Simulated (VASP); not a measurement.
# Be3V (Pm-3m) in VASP: reference runs

How does Be3V come out in PBE? The cell is run as given.

Everything below comes from runs of VASP 6.6.1. Logs are shortened: lines on timing, memory, paths and dates and some standing lists are left out, and cuts for length are marked.

**1. The structure**

Symmetry: Pm-3m, No. 221, cubic system. Conventional cell: a = 3.333 Å, b = 3.333 Å, c = 3.333 Å, α = 90.00°, β = 90.00°, γ = 90.00°. Around Be (site symmetry 4/mmm) lie 8 Be at 2.36 Å and 4 V at 2.36 Å. Around V (site symmetry m-3m) lie 12 Be at 2.36 Å.

The cell was built by a generator and needn't be a form met in nature.

**2. Single point, PBE, collinear spin, ferromagnetic start**

The input, INCAR:

```
SYSTEM = Be3V
ALGO = Normal
EDIFF = 1E-7
ENCUT = 520
GGA = PE
ISIF = 2
ISMEAR = -1
ISPIN = 2
LASPH = .True.
LCHARG = .False.
LMAXMIX = 4
LORBIT = 11
LREAL = .False.
LWAVE = .False.
MAGMOM = 0 0 0 2
NBANDS = 22
NELM = 100
PREC = Accurate
SIGMA = 0.05
```

The input, KPOINTS:

```
k-points
0
Gamma
  8 8 8
  0 0 0
```

The input, POSCAR:

```
Be3V
1.0
    3.3333928800      0.0000000000      0.0000000000
    0.0000000000      3.3333928800      0.0000000000
    0.0000000000      0.0000000000      3.3333928800
Be V
3 1
Direct
    0.0000000000      0.5000000000      0.5000000000
    0.5000000000      0.0000000000      0.5000000000
    0.5000000000      0.5000000000      0.0000000000
    0.0000000000      0.0000000000      0.0000000000
```

Potentials or basis: VASP PAW PBE potentials, release 64 (Be, V_sv).

The run is started by

```
$ cat potpaw_PBE.64/Be/POTCAR potpaw_PBE.64/V_sv/POTCAR > POTCAR
$ mpirun -np 1 vasp_std > vasp.out
```

OUTCAR:

```text
SYSTEM = Be3V
   EDIFF = 1E-7
   ENCUT = 520
   GGA = PE
   ISIF = 2
   ISMEAR = -1
   ISPIN = 2
   LASPH = .True.
   LORBIT = 11
   LREAL = .False.
   NELM = 100
   PREC = Accurate

 ion  position               nearest neighbor table
   1  0.000  0.500  0.500-   2 2.36   3 2.36   4 2.36   3 2.36   4 2.36   2 2.36   4 2.36   4 2.36
                             2 2.36   3 2.36   3 2.36   2 2.36
   2  0.500  0.000  0.500-   1 2.36   3 2.36   4 2.36   3 2.36   4 2.36   1 2.36   3 2.36   3 2.36
                             1 2.36   4 2.36   4 2.36   1 2.36
   3  0.500  0.500  0.000-   1 2.36   2 2.36   4 2.36   1 2.36   2 2.36   2 2.36   4 2.36   2 2.36
                             1 2.36   4 2.36   1 2.36   4 2.36
   4  0.000  0.000  0.000-   1 2.36   2 2.36   3 2.36   1 2.36   2 2.36   1 2.36   3 2.36   1 2.36
                             2 2.36   3 2.36   2 2.36   3 2.36

  LATTYP: Found a simple cubic cell.
 ALAT       =     3.3333928800

  Lattice vectors:

 A1 = (   3.3333928800,   0.0000000000,   0.0000000000)
 A2 = (   0.0000000000,   3.3333928800,   0.0000000000)
 A3 = (   0.0000000000,   0.0000000000,   3.3333928800)

Analysis of symmetry for initial positions (statically):
=====================================================================
 Subroutine PRICEL returns:
 Original cell was already a primitive cell.

 Routine SETGRP: Setting up the symmetry group for a
 simple cubic supercell.

 Subroutine GETGRP returns: Found 48 space group operations
 (whereof 48 operations were pure point group operations)
 out of a pool of 48 trial point group operations.

The static configuration has the point symmetry O_h .

Analysis of symmetry for dynamics (positions and initial velocities):
=====================================================================
 Subroutine PRICEL returns:
 Original cell was already a primitive cell.

 Routine SETGRP: Setting up the symmetry group for a
 simple cubic supercell.

 Subroutine GETGRP returns: Found 48 space group operations
 (whereof 48 operations were pure point group operations)
 out of a pool of 48 trial point group operations.

The dynamic configuration has the point symmetry O_h .

Analysis of structural, dynamic, and magnetic symmetry:
=====================================================================
 Subroutine PRICEL returns:
 Original cell was already a primitive cell.

 Routine SETGRP: Setting up the symmetry group for a
 simple cubic supercell.

 Subroutine GETGRP returns: Found 48 space group operations
 (whereof 48 operations were pure point group operations)
 out of a pool of 48 trial point group operations.

The overall configuration has the point symmetry O_h .

 Subroutine INISYM returns: Found 48 space group operations
 (whereof 48 operations are pure point group operations),
 and found     1 'primitive' translations

----------------------------------------------------------------------------------------

                                     Primitive cell

  volume of cell :      37.0390

  direct lattice vectors                    reciprocal lattice vectors
     3.333392880  0.000000000  0.000000000     0.299994641  0.000000000  0.000000000
     0.000000000  3.333392880  0.000000000     0.000000000  0.299994641  0.000000000
     0.000000000  0.000000000  3.333392880     0.000000000  0.000000000  0.299994641

  length of vectors
     3.333392880  3.333392880  3.333392880     0.299994641  0.299994641  0.299994641

  position of ions in fractional coordinates (direct lattice)
     0.000000000  0.500000000  0.500000000
     0.500000000  0.000000000  0.500000000
     0.500000000  0.500000000  0.000000000
     0.000000000  0.000000000  0.000000000

  ion indices of the primitive-cell ions
   primitive index   ion index
                 1           1
                 2           2
                 3           3
                 4           4

----------------------------------------------------------------------------------------

 KPOINTS: k-points

Automatic generation of k-mesh.
 Grid dimensions read from file:
 generate k-points for:    8    8    8

 Generating k-lattice:

  Cartesian coordinates                     Fractional coordinates (reciprocal lattice)
     0.037499330  0.000000000  0.000000000     0.125000000  0.000000000  0.000000000
     0.000000000  0.037499330  0.000000000     0.000000000  0.125000000  0.000000000
     0.000000000  0.000000000  0.037499330     0.000000000  0.000000000  0.125000000

  Length of vectors
     0.037499330  0.037499330  0.037499330

  Shift w.r.t. Gamma in fractional coordinates (k-lattice)
     0.000000000  0.000000000  0.000000000

 Subroutine IBZKPT returns following result:
 ===========================================

 Found     35 irreducible k-points:

 Following reciprocal coordinates:
            Coordinates               Weight
  0.000000  0.000000  0.000000      1.000000
  0.125000  0.000000  0.000000      6.000000
  0.250000  0.000000  0.000000      6.000000
  0.375000  0.000000  0.000000      6.000000
  0.500000  0.000000  0.000000      3.000000
  0.125000  0.125000  0.000000     12.000000
[... 16 lines left out ...]
  0.375000  0.375000  0.125000     24.000000
  0.500000  0.375000  0.125000     24.000000
 [... further k-points ...]
   k-points           NKPTS =     35   k-points in BZ     NKDIM =     35   number of bands    NBANDS=     22
   number of dos      NEDOS =    301   number of ions     NIONS =      4
   total plane-waves  NPLWV =  21952
   dimension x,y,z NGX =    28 NGY =   28 NGZ =   28
   dimension x,y,z NGXF=    56 NGYF=   56 NGZF=   56
   ions per type =               3   1
   NGX,Y,Z   is equivalent  to a cutoff of  13.96, 13.96, 13.96 a.u.
   NGXF,Y,Z  is equivalent  to a cutoff of  27.93, 27.93, 27.93 a.u.
 SYSTEM =  Be3V
   PREC   = accura    normal or accurate (medium, high low for compatibility)
   ISTART =      0    job   : 0-new  1-cont  2-samecut
   ICHARG =      2    charge: 1-file 2-atom 10-const
   ISPIN  =      2    spin polarized calculation?
   LNONCOLLINEAR =      F non collinear calculations
   LSORBIT =      F    spin-orbit coupling
   LASPH  =      T    aspherical Exc in radial PAW
   ENCUT  =  520.0 eV  38.22 Ry    6.18 a.u.   6.20  6.20  6.20*2*pi/ulx,y,z
   NELM   =    100;   NELMIN=  2; NELMDL= -5     # of ELM steps
   EDIFF  = 0.1E-06   stopping-criterion for ELM
   LREAL  =      F    real-space projection
   EDIFFG = 0.1E-05   stopping-criterion for IOM
   NSW    =      0    number of steps for IOM
   IBRION =     -1    ionic relax: 0-MD 1-quasi-New 2-CG
   NFREE  =      0    steps in history (QN), initial steepest desc. (CG)
   ISIF   =      2    stress and relaxation
   ISYM   =      2    0-nonsym 1-usesym 2-fastsym
   POTIM  = 0.5000    time-step for ionic-motion
   TEBEG  =    0.0;   TEEND  =   0.0 temperature during run
   PSTRESS=    0.0 pullay stress
   NELECT =      19.0000    total number of electrons
   NUPDOWN=      -1.0000    fix difference up-down
   EMIN   =  10.00;   EMAX   =-10.00  energy-range for DOS
   EFERMI =   0.00;   METHOD = LEGACY
   ISMEAR =    -1;   SIGMA  =   0.05  broadening in eV -4-tet -1-fermi 0-gaus
   EFERMI_NEDOS =   21; number of points for ismear=-14 and -15
   IALGO  =     38    algorithm
   IMIX   =      4    mixing-type and parameters
     AMIX     =   0.40;   BMIX     =  1.00
     AMIX_MAG =   1.60;   BMIX_MAG =  1.00
  volume/ion in A,a.u.               =       9.26        62.49
  Fermi-wavevector in a.u.,A,eV,Ry     =   1.310508  2.476500 23.367054  1.717430
  Thomas-Fermi vector in A             =   2.441033
   LORBIT       =     11    0 simple, 1 ext, 2 COOP (PROOUT), +10 PAW based schemes
   GGA     = PE    functional components
   LHFCALC =     F    Hartree Fock is set to
   AEXX    =    0.0000 exact exchange contribution
   IVDW    =     0    specifies the selected vdW correction
   LEPSILON=     F    determine dielectric tensor
   LRPA    =     F    only Hartree local field effects (RPA)
 spin polarized calculation
  energy-cutoff  :      520.00
  volume of cell :       37.04
 maximum number of plane-waves:      1021
 NGX is ok and might be reduce to    28
   NGX = 13   NGY = 13   NGZ = 13

 number of electron      18.9999991 magnetization      -0.0002467

 number of electron      18.9999991 magnetization       0.0002826

 Free energy of the ion-electron system (eV)
  ---------------------------------------------------
  ext. energy  EPLUGINS =         0.00000000
  ---------------------------------------------------
  free energy    TOTEN  =       -20.73311683 eV

  energy without entropy =      -20.71713066  energy(sigma->0) =      -20.72512374

 E-fermi :   7.1004     XC(G=0): -11.4407

 val. band max:        7.0978019435   @ k =   0.3750   0.2500   0.1250
 cond. band min:       7.1102318275   @ k =   0.5000   0.2500   0.1250
 fundamental gap:      0.0124298840
 Fermi energy:         7.1004189011

 spin component 1

 k-point     1 :       0.0000    0.0000    0.0000
  band No.  band energies     occupation
      1     -56.2688      1.00000
      2     -30.1228      1.00000
      3     -30.1228      1.00000
      4     -30.1228      1.00000
      5      -1.7685      1.00000
      6       5.7995      1.00000
[... 13 lines left out ...]
     20      20.9910      0.00000
     21      20.9910      0.00000

 k-point     2 :       0.1250    0.0000    0.0000
  band No.  band energies     occupation
      1     -56.2683      1.00000
      2     -30.1317      1.00000
      3     -30.1218      1.00000
      4     -30.1218      1.00000
      5      -1.5853      1.00000
      6       5.2196      1.00000
[... 13 lines left out ...]
     20      20.1929      0.00000
     21      20.1929      0.00000
[... 487 lines left out ...]
      5       1.2676      1.00000
      6       3.1110      1.00000
[... 13 lines left out ...]
     20      20.3305      0.00000
     21      20.5644      0.00000

 k-point    24 :       0.5000    0.3750    0.1250
  band No.  band energies     occupation
      1     -56.2608      1.00000
      2     -30.1785      1.00000
      3     -30.1686      1.00000
      4     -30.1200      1.00000
      5       1.7693      1.00000
      6       2.7821      1.00000
[... 13 lines left out ...]
     20      19.9383      0.00000
     21      21.2705      0.00000

 [... further k-points ...]

 spin component 2

 k-point     1 :       0.0000    0.0000    0.0000
  band No.  band energies     occupation
      1     -56.2686      1.00000
      2     -30.1225      1.00000
      3     -30.1225      1.00000
      4     -30.1225      1.00000
      5      -1.7685      1.00000
      6       5.7997      1.00000
[... 13 lines left out ...]
     20      20.9910      0.00000
     21      20.9910      0.00000

 k-point     2 :       0.1250    0.0000    0.0000
  band No.  band energies     occupation
      1     -56.2680      1.00000
      2     -30.1314      1.00000
      3     -30.1215      1.00000
      4     -30.1215      1.00000
      5      -1.5854      1.00000
      6       5.2196      1.00000
[... 13 lines left out ...]
     20      20.1929      0.00000
     21      20.1929      0.00000
[... 487 lines left out ...]
      5       1.2676      1.00000
      6       3.1111      1.00000
[... 13 lines left out ...]
     20      20.3306      0.00000
     21      20.5644      0.00000

 k-point    24 :       0.5000    0.3750    0.1250
  band No.  band energies     occupation
      1     -56.2605      1.00000
      2     -30.1782      1.00000
      3     -30.1683      1.00000
      4     -30.1197      1.00000
      5       1.7693      1.00000
      6       2.7821      1.00000
[... 13 lines left out ...]
     20      19.9384      0.00000
     21      21.2704      0.00000

 [... further k-points ...]

 [bands above 21 left out]

------------------------ aborting loop because EDIFF is reached ----------------------------------------

  FORCE on cell =-STRESS in cart. coord.  units (eV):
  Direction    XX          YY          ZZ          XY          YZ          ZX
  --------------------------------------------------------------------------------------
  -------------------------------------------------------------------------------------
  Total        0.9749726      0.9749726      0.9749726      0.0000000      0.0000000      0.0000000
  in kB       42.1738710     42.1738710     42.1738710      0.0000000      0.0000000      0.0000000
  external PRESSURE =      42.1738710 kB  Pullay stress =       0.0000000 kB

 VOLUME and BASIS-vectors are now :
 -----------------------------------------------------------------------------
  energy-cutoff  :      520.00
  volume of cell :       37.04
      direct lattice vectors                 reciprocal lattice vectors
     3.333392880  0.000000000  0.000000000     0.299994641  0.000000000  0.000000000
     0.000000000  3.333392880  0.000000000     0.000000000  0.299994641  0.000000000
     0.000000000  0.000000000  3.333392880     0.000000000  0.000000000  0.299994641

 POSITION                                       TOTAL-FORCE (eV/Angst)
 -----------------------------------------------------------------------------------
      0.00000      1.66670      1.66670         0.000000      0.000000      0.000000
      1.66670      0.00000      1.66670         0.000000      0.000000      0.000000
      1.66670      1.66670      0.00000         0.000000      0.000000      0.000000
      0.00000      0.00000      0.00000         0.000000      0.000000      0.000000
 -----------------------------------------------------------------------------------
    total drift:                               -0.000000     -0.000000     -0.000000

  FREE ENERGIE OF THE ION-ELECTRON SYSTEM (eV)
  ---------------------------------------------------
  free  energy   TOTEN  =       -20.7331168272 eV

  energy  without entropy=      -20.7171306593  energy(sigma->0) =      -20.72512374

 total charge

# of ion       s       p       d       tot
------------------------------------------
    1        0.462   0.713   0.000   1.175
    2        0.462   0.713   0.000   1.175
    3        0.462   0.713   0.000   1.175
    4        2.278   6.266   3.168  11.713
--------------------------------------------------
tot          3.663   8.406   3.168  15.237

 magnetization (x)

# of ion       s       p       d       tot
------------------------------------------
    1       -0.000   0.000   0.000   0.000
    2       -0.000   0.000   0.000   0.000
    3       -0.000   0.000   0.000   0.000
    4        0.000   0.000   0.000   0.000
--------------------------------------------------
tot          0.000   0.000   0.000   0.000
```

It took 36 s on 1 thread of Intel Xeon Platinum 8488C (Sapphire Rapids), shared host; peak memory 0.19 GiB.

Results:

| Property | Result |
| --- | --- |
| Free energy | -20.7331 eV |
| Pressure | 4.2 GPa |
| Band gap on the k mesh | none (metal or under the smearing width) |
| Net moment | 0.00 μB per cell |
| Valence electrons inside the program's atomic spheres | Be 1.18; V 11.71 |

Levels at points of the mesh, in eV from the Fermi level:
Spin up:
| k point | band 6 | band 7 | band 8 | band 9 | band 10 | band 11 | band 12 | band 13 |
| --- | --- | --- | --- | --- | --- | --- | --- | --- |
| (0.00, 0.00, 0.00) | -1.30 | -1.30 | 0.28 | 0.28 | 0.28 | 1.32 | 1.32 | 1.32 |
| (0.50, 0.00, 0.00) | -6.12 | -1.43 | -1.16 | -1.16 | 1.45 | 2.04 | 4.60 | 4.60 |
| (0.50, 0.50, 0.00) | -3.88 | -2.92 | -2.92 | -0.32 | -0.32 | 2.03 | 2.60 | 2.72 |
| (0.50, 0.50, 0.50) | -2.27 | -2.27 | -2.27 | -1.52 | -1.52 | -1.52 | 2.18 | 2.18 |
Spin down:
```
           k point  band 5  band 6  band 7  band 8  band 9  band 10  band 11  band 12  band 13  band 14
(0.00, 0.00, 0.00)   -8.87   -1.30   -1.30    0.28    0.28     0.28     1.32     1.32     1.32     7.28
(0.50, 0.00, 0.00)   -6.13   -6.12   -1.43   -1.16   -1.16     1.45     2.04     4.60     4.60     6.14
(0.50, 0.50, 0.00)   -5.29   -3.88   -2.92   -2.92   -0.32    -0.32     2.03     2.60     2.72     5.44
(0.50, 0.50, 0.50)   -3.18   -2.27   -2.27   -2.27   -1.52    -1.52    -1.52     2.18     2.18     6.24
```
